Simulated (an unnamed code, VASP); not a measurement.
# NiSeS (1T NiSSe monolayer) in two plane-wave programs

Aim: how closely do two programs agree when they are given the same cell, functional and k mesh? Of the first pair: The structure shown is the end of the unnamed-code relaxation below.

Method: plane waves, with VASP 6.6.1 beside it; PBE, in the unnamed code.

### Step 1. Starting point

The cell holds 3 atoms: 1 Ni, 1 S and 1 Se. Its edges and angles: a = 3.442 Å, b = 3.442 Å, c = 15.720 Å, α = 90.0°, β = 90.0°, γ = 120.0°. As first built, before any earlier steps moved the atoms or strained the cell (in the runner's words): own sheet built from covalent radii; start for a relaxation. Vacuum lies along c.

### Step 2. The unnamed code: relaxation, PBE

The unnamed code runs on its default PAW (the set named soft_2) files.

This run makes the geometry at which the two programs are then compared.

The input, input.yaml:

```yaml
crystal:
  lattice:
    - [3.4440239127, 0.0, 0.0]
    - [-1.7220119564, 2.9826121997, 0.0]
    - [0.0, 0.0, 15.72]
  atoms:
    - { symbol: Ni, position: [0.0, 0.0, 0.503327791] }
    - { symbol: S, position: [0.3333333333, 0.6666666667, 0.5749616834] }
    - { symbol: Se, position: [0.6666666667, 0.3333333333, 0.4217105256] }
kpoints:
  mp_grid: { grid: [8, 8, 1] }
scf:
  occupations: { method: fermi_dirac, width: 0.05 }
  max_iter: 100
hamiltonian:
  xc: pbe
relax:
  adjacent_minimum: "off"
  f_tol: 0.01
  max_steps: 60
  cell: { fix: [c, alpha, beta] }
```

Started as:

```
dft run input.yaml --threads 4 --pin off --max-ram 10240MiB --backend cpu --events-out ev --progress --plain --runs-dir out
```

Numbers of over 12 decimals in the logs are rounded to 6 here.

What it wrote:

```text
Engine: dft, aarch64-unknown-linux-gnu
Pseudopotentials: kind: paw
Pseudopotential: Ni, paw, valence charge 18, recommended cutoff 420 eV (normal), Ni.paw
Pseudopotential: S, paw, valence charge 6, recommended cutoff 420 eV (normal), S.paw
Pseudopotential: Se, paw, valence charge 16, recommended cutoff 420 eV (normal), Se.paw
Functional definition: PBE
  parameter kappa = 0.804
  parameter beta = 0.066725
  exchange = pbe_x(kappa = kappa, mu = beta*pi^2/3)
  correlation = pbe_c(beta = beta)
Crystal: 3 atoms, lattice volume = 161.479 Å³
Basis set: ecut = 420 eV, 3137 PW (Γ), exchange–correlation on 48×48×216 points (8 copies of the dense FFT grid, shifted against one another)
Bands: 24, of which v1, the nominal top of the filled ones, is band 20 counted from 1 (19 counted from 0)
Symmetry: 6 space group operations
Space group: P3m1 (ITA 156), of the structure as read, at distance tolerance 5.4e-5 Å
k-points: 10 of 64 (time reversal used)
Non-local potential: Ni, projectors of the file, l = 0: 3, l = 1: 2, l = 2: 3, l = 3: 1
Non-local potential: S, projectors of the file, l = 0: 2, l = 1: 2, l = 2: 2
Non-local potential: Se, projectors of the file, l = 0: 2, l = 1: 2, l = 2: 3, l = 3: 1
PAW form: soft (Blöchl's): semilocal exchange-correlation on the pseudo side does not see the compensation charge
PAW one-centre angular grid: Ni, 590 points (default); XC on 64 Gauss nodes
PAW one-centre angular grid: S, 110 points (default); XC on 64 Gauss nodes
PAW one-centre angular grid: Se, 590 points (default); XC on 64 Gauss nodes
Initial density: superposition of atomic densities (neutral atoms: chi_scale 0, normalization atom), corrected by the library's trained network
Initial wavefunctions: pseudopotential atomic-orbital guess
Functional: x = pbe(κ = 0.804, μ = 0.219515), c = pbe(β = 0.066725)
SCF iter   1: F=—  HF=-12211.553799 eV  |F-HF|=—  |Δ(HF+E_count)|=         —  Δρ=6.47e-3  dr2=6.28e-2  ethr=1.77e-3  ⟨swp⟩=7.9  Hψ=1243  notcnv=0
preconditioner: auto → Resta (q_TF=auto, 2.162 Å⁻¹)  ε∞=3.7  [insulator: Δε(μ)=0.436 eV  Ē_g=8.273 eV  σ=0.050 eV  W_gap=0.97  n_scr=28 (ndim 8)  ℏωp=13.7 eV  f_vac=0.642  D(μ)=0.07/eV (n_scr^D=0)  ε∞_Penn≈3.7  vacuum switching on, ρ_ref=5.0e-3 e/Å³]
SCF iter   2: F=—  HF=-12211.590993 eV  |F-HF|=—  |Δ(HF+E_count)|=   3.72e-2  Δρ=1.85e-2  dr2=4.41e-1  ethr=1.57e-4  ⟨swp⟩=3.1  Hψ=538  notcnv=0
preconditioner: auto → LDOS  [insulator: Δε(μ)=0.262 eV  Ē_g=8.357 eV  σ=0.050 eV  W_gap=0.83  n_scr=28 (ndim 8)  ℏωp=13.7 eV  f_vac=0.642  D(μ)=0.34/eV (n_scr^D=2)  ε∞_Penn≈3.7  β→1.0]
SCF iter   3: F=—  HF=-12211.552980 eV  |F-HF|=—  |Δ(HF+E_count)|=   3.80e-2  Δρ=2.08e-3  dr2=4.70e-3  ethr=1.57e-4  ⟨swp⟩=2.8  Hψ=447  notcnv=0
SCF iter   4: F=—  HF=-12211.552016 eV  |F-HF|=—  |Δ(HF+E_count)|=   9.64e-4  Δρ=3.56e-4  dr2=2.81e-4  ethr=1.18e-5  ⟨swp⟩=2.0  Hψ=434  notcnv=0
SCF iter   5: F=—  HF=-12211.551993 eV  |F-HF|=—  |Δ(HF+E_count)|=   2.27e-5  Δρ=1.39e-4  dr2=4.25e-5  ethr=7.03e-7  ⟨swp⟩=2.0  Hψ=336  notcnv=0
SCF iter   6: F=—  HF=-12211.552005 eV  |F-HF|=—  |Δ(HF+E_count)|=   1.23e-5  Δρ=3.99e-5  dr2=5.06e-6  ethr=1.06e-7  ⟨swp⟩=2.0  Hψ=315  notcnv=0
SCF iter   7: F=—  HF=-12211.552005 eV  |F-HF|=—  |Δ(HF+E_count)|=   9.25e-8  Δρ=1.14e-5  dr2=1.45e-7  ethr=1.26e-8  ⟨swp⟩=1.6  Hψ=298  notcnv=0
SCF iter   8: F=-12211.552005 eV  HF=-12211.552005 eV  |F-HF|=1.26e-8  |Δ(HF+E_count)|=   2.81e-8  Δρ=2.58e-6  dr2=7.07e-9  ethr=2.50e-10  ⟨swp⟩=5.3  Hψ=993  notcnv=0
SCF 1 converged in 8 iterations: F = -12211.552005 eV  dr2 = 7.07e-9
  greatest PAW one-centre occupation: 1.000 electrons in one spin orbital (limit 2), on the Ni atom at site 0 (counted from 0), in its partial waves of l = 1
relax step   1: F+E_penalty+E_count = -12211.55200513 eV  Δ(F+E_penalty+E_count) = +0.000e0 eV  max|allowed force component| = 1.874e-2 eV/Å  Δτ_max = 0.0000 Å  P = -0.009 GPa  Ω = 161.479 Å³  fix = [c, alpha, beta]  reactions: c +0.026 GPa  (8 SCF iters, dr2 threshold 1.00e-7 eV, accepted)
[...]
relax step   2: F+E_penalty+E_count = -12211.55206661 eV  Δ(F+E_penalty+E_count) = -6.148e-5 eV  max|allowed force component| = 9.018e-3 eV/Å  Δτ_max = 0.0027 Å  P = -0.008 GPa  Ω = 161.251 Å³  energy of the carried Pulay correction = +9.865e-6 eV  fix = [c, alpha, beta]  reactions: c -0.009 GPa  (6 SCF iters, dr2 threshold 2.20e-8 eV, accepted)
[...]
relax step   3: F+E_penalty+E_count = -12211.55205917 eV  Δ(F+E_penalty+E_count) = +7.441e-6 eV  max|allowed force component| = 9.011e-3 eV/Å  Δτ_max = 0.0000 Å  P = -0.008 GPa  Ω = 161.251 Å³  fix = [c, alpha, beta]  reactions: c -0.009 GPa  stress off target by 8.06e-3 GPa on what of the cell is left free  SCF on the basis re-selected at this cell (its energy is not comparable with the rows above)  (8 SCF iters)
basis re-selected at this cell: Δ(F+E_penalty+E_count) = +7.441e-6 eV, ΔP = -0.000 GPa vs the last step (what re-selecting the basis moved, of the pressure what is left beyond the Pulay correction that the steps carried, after the strain that the cell walked since its last selection, with what the two solves' SCF thresholds leave and, on support functions, any second-order correction that the steps lacked; it is no m [...]
SCF converged after 8 iterations
Free energy (F): -12211.552059 eV
Harris-Foulkes:  -12211.552059 eV  (|F-HF|=3.64e-12)
Internal energy: -12211.550378 eV  (E = F + TS)
E sigma→0 (E₀):  -12211.551219 eV
Entropy (-TS):   -0.001681 eV (-0.560 meV/atom)
Fermi energy:    -0.195468 eV
--- Per-component energies (eV) ---
  E_band       = -1192.313991
  E_kinetic    = 505.447280
  E_local      = -29562.625446  (includes V_loc(G=0)·N_el)
  E_nonlocal   = 65.737874
  E_hartree    = 14200.002063
  E_xc         = -285.435474
  E_vxc        = -294.061648  (∫ρ·V_xc dr)
  E_paw        = -4138.867985  (= ΣΔE_a)
  E_vpaw       = -306.816135  (= ΣTr[D̂ρ^β])
  E_aug_tail   = -0.000069  (compensation charges beyond the density's cutoff)
  E_ewald      = 7004.191377
  E_smearing   = -0.001681  (= −TS)
  E_closure    = -0.000000  (closes the sum)
  Σ components = -12211.552059   (vs F -12211.552059, Δ=0.00e0)
--- Forces (eV/Å), atoms counted from 1 ---
  atom   1  Ni     0.00000000     0.00000000     0.00901135
  atom   2  S     -0.00000000    -0.00000000    -0.00784069
  atom   3  Se    -0.00000000    -0.00000000    -0.00117049
  max |Σ_I F_I| component: 1.68e-7 eV/Å
--- Stress (GPa, compression-positive) ---
       -0.008059       0.000000       0.000000
        0.000000      -0.008059       0.000000
        0.000000       0.000000      -0.009101
  P = ⅓ Tr σ = -0.0084 GPa (-0.084 kbar)
--- Relaxed structure (2 steps of the walk, 2 accepted, 1 SCFs on fresh bases) ---
  F+E_penalty+E_count = -12211.55205917 eV   max|allowed force component| = 9.011e-3 eV/Å   (the final SCF, on the basis selected at the relaxed cell)
  cell:  # Å, volume = 161.2508 Å³
    - [3.441592, 2.884708148999399e-11, 0]
    - [-1.720796, 2.980506, 0]
    - [0, 0, 15.72]
  atoms:
    - { symbol: Ni, position: [0, 0, 0.503354] }
    - { symbol: S, position: [0.333333, 0.666667, 0.575109] }
    - { symbol: Se, position: [0.666667, 0.333333, 0.421537] }
```

Wall time 2.7 s (4 threads of Arm Neoverse V2, shared host); peak memory 0.43 GiB.

The column dr2 measures how far the density is from self-consistency, as an energy; F and HF (Harris–Foulkes) agree once it is small.

### Step 3. VASP: single point, PBE, cell relaxed in part, pair 1

The same cell, functional, mesh and smearing now go to VASP, with its own data sets.

Lines of VASP's logs that name or quote its potential files are left out.

The input, INCAR:

```
SYSTEM = NiSeS
PREC = Accurate
ENCUT = 600
EDIFF = 1E-06
NELM = 120
ISMEAR = -1
SIGMA = 0.05
LREAL = .FALSE.
ALGO = Normal
GGA = PE
NBANDS = 17
LASPH = .TRUE.
LORBIT = 11
LWAVE = .FALSE.
LCHARG = .FALSE.
ISIF = 2
GGA_COMPAT = .FALSE.
EFERMI = MIDGAP
```

The input, POSCAR:

```
NiSeS
1.0
    3.4415918057      0.0000000000      0.0000000000
   -1.7207959029      2.9805059332      0.0000000000
    0.0000000000      0.0000000000     15.7200000000
Ni S Se
1 1 1
Direct
    0.0000000000      0.0000000000      0.5033540517
    0.3333333333      0.6666666667      0.5751085572
    0.6666666667      0.3333333333      0.4215373912
```

The input, KPOINTS:

```
Automatic mesh
0
Gamma
8 8 1
0 0 0
```

The projector-augmented-wave data sets are Ni, S and Se (PBE family, release 64).

Started as:

```
mpirun -np 1 vasp_std
```

What it wrote:

```text
[banner, memory and clock lines left out]
running    1 mpi-ranks, on    1 nodes
 distrk:  each k-point on    1 cores,    1 groups
 distr:  one band on    1 cores,    1 groups

 POSCAR found type information on POSCAR NiS Se
 POSCAR found :  3 types and       3 ions
 LDA part: xc-table for (Slater+PW92), standard interpolation
 POSCAR, INCAR and KPOINTS ok, starting setup
 FFT: planning ... GRIDC
 FFT: planning ... GRID_SOFT
 FFT: planning ... GRID
 WAVECAR not read
 entering main loop
       N       E                     dE             d eps       ncg     rms          rms(c)
DAV:   1     0.152085273153E+03    0.15209E+03   -0.91157E+03   340   0.116E+03
DAV:   2     0.330784708510E+01   -0.14878E+03   -0.14341E+03   410   0.236E+02
DAV:   3    -0.158071693965E+02   -0.19115E+02   -0.18327E+02   420   0.876E+01
DAV:   4    -0.163922270164E+02   -0.58506E+00   -0.58311E+00   445   0.179E+01
DAV:   5    -0.164059530363E+02   -0.13726E-01   -0.13722E-01   493   0.252E+00    0.179E+01
DAV:   6    -0.248363225080E+02   -0.84304E+01   -0.58718E+01   371   0.175E+02    0.347E+01
DAV:   7    -0.160371565526E+02    0.87992E+01   -0.11050E+01   430   0.721E+01    0.145E+01
DAV:   8    -0.139148633519E+02    0.21223E+01   -0.10475E+01   466   0.774E+01    0.604E+00
DAV:   9    -0.137651486408E+02    0.14971E+00   -0.24359E+00   474   0.258E+01    0.151E+00
DAV:  10    -0.137638107929E+02    0.13378E-02   -0.13589E-01   414   0.298E+00    0.974E-01
DAV:  11    -0.137586851196E+02    0.51257E-02   -0.86210E-03   525   0.960E-01    0.576E-01
DAV:  12    -0.137568794600E+02    0.18057E-02   -0.44845E-03   511   0.533E-01    0.337E-01
DAV:  13    -0.137563896725E+02    0.48979E-03   -0.10172E-03   438   0.275E-01    0.225E-01
DAV:  14    -0.137561395842E+02    0.25009E-03   -0.28165E-04   462   0.191E-01    0.130E-01
DAV:  15    -0.137559580660E+02    0.18152E-03   -0.49333E-04   462   0.443E-01    0.324E-02
DAV:  16    -0.137559750224E+02   -0.16956E-04   -0.10244E-04   437   0.864E-02    0.343E-02
DAV:  17    -0.137559908514E+02   -0.15829E-04   -0.18485E-05   361   0.272E-02    0.366E-02
DAV:  18    -0.137560346637E+02   -0.43812E-04   -0.12205E-05   461   0.517E-02    0.192E-02
DAV:  19    -0.137560798966E+02   -0.45233E-04   -0.11717E-05   438   0.588E-02    0.482E-03
DAV:  20    -0.137561008429E+02   -0.20946E-04   -0.21351E-06   375   0.966E-03    0.486E-03
DAV:  21    -0.137561291271E+02   -0.28284E-04   -0.11502E-06   315   0.872E-03    0.321E-03
DAV:  22    -0.137561343329E+02   -0.52058E-05   -0.25022E-07   335   0.694E-03    0.913E-04
DAV:  23    -0.137561365431E+02   -0.22102E-05   -0.11982E-07   317   0.352E-03    0.797E-04
DAV:  24    -0.137561374099E+02   -0.86676E-06   -0.44969E-08   349   0.241E-03
   1 F= -.13756137E+02 E0= -.13755071E+02  d E =-.213199E-02
```

From OUTCAR (step 3):

```text
ion  position               nearest neighbor table
   1  0.000  0.000  0.503-   2 2.28   2 2.28   2 2.28   3 2.37   3 2.37   3 2.37
   2  0.333  0.667  0.575-   1 2.28   1 2.28   1 2.28
   3  0.667  0.333  0.422-   1 2.37   1 2.37   1 2.37

  LATTYP: Found a hexagonal cell.
 ALAT       =     3.4415918057
 C/A-ratio  =     4.5676538321

 Subroutine GETGRP returns: Found  6 space group operations
 (whereof  6 operations were pure point group operations)

The static configuration has the point symmetry C_3v.

 Found     10 irreducible k-points:

   k-points           NKPTS =     10   k-points in BZ     NKDIM =     10   number of bands    NBANDS=     17

   dimension x,y,z NGX =    28 NGY =   28 NGZ =  126
   dimension x,y,z NGXF=    56 NGYF=   56 NGZF=  252

   ENCUT  =  600.0 eV  44.10 Ry    6.64 a.u.   6.87  6.87 31.40*2*pi/ulx,y,z

   NELECT =      22.0000    total number of electrons

 k-points in reciprocal lattice and weights: Automatic mesh
   0.00000000  0.00000000  0.00000000       0.016
   0.12500000  0.00000000  0.00000000       0.094
   0.25000000  0.00000000  0.00000000       0.094
   0.37500000  0.00000000  0.00000000       0.094
   0.50000000  0.00000000  0.00000000       0.047
   0.12500000  0.12500000  0.00000000       0.094
   0.25000000  0.12500000  0.00000000       0.188
   0.37500000  0.12500000  0.00000000       0.188
   0.25000000  0.25000000  0.00000000       0.094
   0.37500000  0.25000000  0.00000000       0.094

 average (electrostatic) potential at core
       1 -93.9322       2 -93.5107       3 -60.4888

 E-fermi :  -1.6518

 k-point     1 :       0.0000    0.0000    0.0000
  band No.  band energies     occupation
    ...
      7      -4.2550      2.00000
      8      -3.3798      2.00000
      9      -2.5542      2.00000
     10      -1.7816      1.86112
     11      -1.7816      1.86112
     12      -0.0912      0.00000
     13      -0.0912      0.00000
     14       2.7718      0.00000
     15       3.4020      0.00000
     16       4.1046      0.00000
    ...

 k-point     2 :       0.1250    0.0000    0.0000
  band No.  band energies     occupation
    ...
      7      -4.3469      2.00000
      8      -3.5367      2.00000
      9      -2.5476      2.00000
     10      -2.2032      1.99997
     11      -2.0136      1.99856
     12      -0.8447      0.00000
     13      -0.1814      0.00000
     14       3.0678      0.00000
     15       3.6569      0.00000
     16       4.6211      0.00000
    ...

 k-point     3 :       0.2500    0.0000    0.0000
  band No.  band energies     occupation
    ...
      7      -4.5037      2.00000
      8      -3.8712      2.00000
      9      -3.1180      2.00000
     10      -2.6367      2.00000
     11      -2.3737      2.00000
     12      -1.4054      0.01436
     13      -0.2732      0.00000
     14       3.6622      0.00000
     15       4.1313      0.00000
     16       4.3838      0.00000
    ...

  Total       -0.0115146     -0.0115146     -0.0255397      0.0000000      0.0000000     -0.0000000
  in kB       -0.1144084     -0.1144084     -0.2537607      0.0000000      0.0000000     -0.0000000
  external PRESSURE =      -0.1608592 kB  Pullay stress =       0.0000000 kB

  energy-cutoff  :      600.00
  volume of cell :      161.25
      direct lattice vectors                 reciprocal lattice vectors
     3.441591806  0.000000000  0.000000000     0.290563221  0.167756754  0.000000000
    -1.720795903  2.980505933  0.000000000     0.000000000  0.335513508  0.000000000
     0.000000000  0.000000000 15.720000000     0.000000000  0.000000000  0.063613232

 POSITION                                       TOTAL-FORCE (eV/Angst)
 -----------------------------------------------------------------------------------
      0.00000      0.00000      7.91273         0.000000      0.000000      0.033496
     -0.00000      1.98700      9.04071        -0.000000     -0.000000     -0.023446
      1.72080      0.99350      6.62657        -0.000000     -0.000000     -0.010050
 -----------------------------------------------------------------------------------
    total drift:                                0.000000      0.000000     -0.000003

  FREE ENERGIE OF THE ION-ELECTRON SYSTEM (eV)
  ---------------------------------------------------
  free  energy   TOTEN  =       -13.7561374099 eV

  energy  without entropy=      -13.7540054208  energy(sigma->0) =      -13.75507142

 total charge
# of ion       s       p       d       tot
------------------------------------------
    1        0.468   0.625   8.294   9.387
    2        1.367   2.258   0.000   3.625
    3        1.487   2.244   0.051   3.782
--------------------------------------------------
tot          3.322   5.127   8.345  16.795

[... 3 further parts left out ...]
```

This run has no spin polarisation, so a moment on Ni, if there is one, isn't seen.

### Step 4. Side by side

Known differences besides the potentials themselves: the data sets hold 40 valence electrons in the unnamed code (on its default PAW (the set named soft_2) files) and 22 in VASP; the cutoff is 420 eV in the unnamed code and 600 eV in VASP; the unnamed code's pressure holds a Pulay correction, VASP's none. Total energies have different zeros and are not compared.

The two programs side by side:

```
              quantity  unnamed  VASP  difference
        pressure (GPa)   -0.01  -0.02       +0.01
gap on the k mesh (eV)   0.373  0.340      +0.033
```

The largest component of a force difference here is 24 meV/Å. A gap on the mesh is an upper bound, since the band edges may lie between its points. Where the cell holds vacuum, a pressure given here is an average over it and none of the material.

### Step 5. The unnamed code: relaxation, PBE

The two programs are compared at the cell with which this relaxation starts, whose forces are those of its first step.

The structure compared here is the start of the unnamed-code relaxation; VASP solves that cell, so the two are compared at the walk's first step.

The input, input.yaml:

```yaml
crystal:
  lattice:
    - [3.24478, 0.0, 0.0]
    - [-1.62239, 2.810062, 0.0]
    - [0.0, 0.0, 15.72]
  atoms:
    - { symbol: Ni, position: [0.0, 0.0, 0.5053087] }
    - { symbol: S, position: [0.33333333, 0.66666667, 0.5839142] }
    - { symbol: Se, position: [0.66666667, 0.33333333, 0.4107771] }
kpoints:
  mp_grid: { grid: [6, 6, 1] }
scf:
  occupations: { method: fermi_dirac, width: 0.05 }
  max_iter: 100
hamiltonian:
  xc: pbe
relax:
  adjacent_minimum: "off"
  f_tol: 0.05
  max_steps: 40
  cell: { fix: [c, alpha, beta] }
```

Started as:

```
dft run input.yaml --threads 4 --pin off --max-ram 10240MiB --backend cpu --events-out ev --progress --plain --runs-dir out
```

What it wrote:

```text
[...]
Crystal: 3 atoms, lattice volume = 143.335 Å³
Basis set: ecut = 420 eV, 2825 PW (Γ), exchange–correlation on 48×48×216 points (8 copies of the dense FFT grid, shifted against one another)
Bands: 24, of which v1, the nominal top of the filled ones, is band 20 counted from 1 (19 counted from 0)
Symmetry: 6 space group operations
[...]
k-points: 7 of 36 (time reversal used)
[...]
0.000000       0.000000      -0.006143
  P = ⅓ Tr σ = 0.0230 GPa (0.230 kbar)
--- Relaxed structure (6 steps of the walk, 6 accepted, 1 SCFs on fresh bases) ---
[...]
cell:  # Å, volume = 161.4788 Å³
    - [3.444024, 0, 0]
    - [-1.722012, 2.982612, 0]
    - [0, 0, 15.72]
  atoms:
    - { symbol: Ni, position: [-1.2303010753834146e-18, 0, 0.503328] }
    - { symbol: S, position: [0.333333, 0.666667, 0.574962] }
    - { symbol: Se, position: [0.666667, 0.333333, 0.421711] }
[key lines of the parts left out:]
SCF converged after 11 iterations
Free energy (F): -12211.533382 eV
Fermi energy:    -0.149320 eV
```

Wall time 4.9 s (4 threads of Arm Neoverse V2, shared host); peak memory 0.42 GiB.

[end of part 1 of 2]

[Lines on the potential files, build, host, timing and source positions are cut from VASP's logs without a mark.]

[Logs are printed without paths, hosts, clocks, repeated set-up lines and the standing remarks that a program may print on its own settings, such as how far it seeks lower states.]

[Hosts, paths, dates, database ids (printed as entryN), source tags and the programs' standing remarks are cut or masked in the printed files.]

[VASP runs that did not converge can be left out without a line of their own.]
